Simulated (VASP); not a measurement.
```
CELL_PARAMETERS angstrom
      1.75166    -3.09823     0.00000
      1.75166     3.09823     0.00000
      0.00000     0.00000     5.69224
ATOMIC_POSITIONS crystal
  Dy 0.33333 0.66667 0.25000
  Dy 0.68700 0.35367 0.75000
```

The base run (VASP): PBE GGA, plane waves, VASP's PBE PAW potentials (set 64). Numerical set-up: 400 eV cut-off, 11×11×6 Γ-centred mesh, first-order Methfessel-Paxton smearing of 0.10 eV, potentials Dy_3.

The 4f electrons are frozen in the core of the lanthanide potential, so the 4f levels and their magnetism are missing.

One setting is varied; ΔE counts from the base run. The base run took about 50 core-seconds. Times come from single runs on busy shared machines, so they are rough: good to a factor of about 2.

Pressures at a finite cut-off, here 400 eV, hold a Pulay part, which wasn't tested here.

```
setting                              cost over the base run  electronic steps  ΔE (meV/atom)  pressure (GPa)
-----------------------------------  ----------------------  ----------------  -------------  --------------
KPOINTS 3×3×2 Monkhorst-Pack mesh                about 1/20                11          -30.4           -0.25
KPOINTS 5×5×3 Monkhorst-Pack mesh                 about 1/7                11           31.6            1.45
KPOINTS 9×9×5 Monkhorst-Pack mesh      within a factor of 2                11            0.0            1.11
base run                                          reference                11            0.0            1.26
KPOINTS 12×12×7 Monkhorst-Pack mesh    within a factor of 2                11            3.5            1.23
```

Left out are runs that failed, have no time on record or changed the cell.

The crystal is the metal Dy in the hcp structure. The cell was not relaxed at this level, it is distorted from the ideal structure.
